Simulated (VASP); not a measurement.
```yaml
crystal:
  lattice:
    - [4.78046, 0.00000, 0.00000]
    - [-2.39023, 4.14000, 0.00000]
    - [0.00000, 0.00000, 13.02016]
  atoms:
    - { symbol: Te, position: [0.00000, 0.00000, 0.25000] }
    - { symbol: Te, position: [0.00000, 0.00000, 0.75000] }
    - { symbol: Te, position: [0.33333, 0.66667, 0.25000] }
    - { symbol: Te, position: [0.66667, 0.33333, 0.75000] }
```

The base run (VASP): PBE GGA, plane waves, VASP's PBE PAW potentials (set 64). Settings: 400 eV cut-off, 5×5×2 Γ-centred mesh, Gaussian smearing of 0.050 eV, potentials Te.

The base run took about 50 core-seconds. Times come from single runs on busy shared machines, so they are rough: good to a factor of about 2.

```tsv
setting	cost over the base run	electronic steps	pressure (GPa)
base run	reference	12	-
ENCUT = 520	within a factor of 2	12	-
ENCUT = 520, POTCAR Te_GW (PBE.64 set)	within a factor of 2	11	-
ENCUT = 800	about 3 times	13	-
```

Left out are runs that failed, have no time on record or changed the cell.

The crystal is hypothetical: tellurium set in the graphite structure, with two flat, evenly spaced honeycomb layers per cell. Cell and atoms were held fixed.
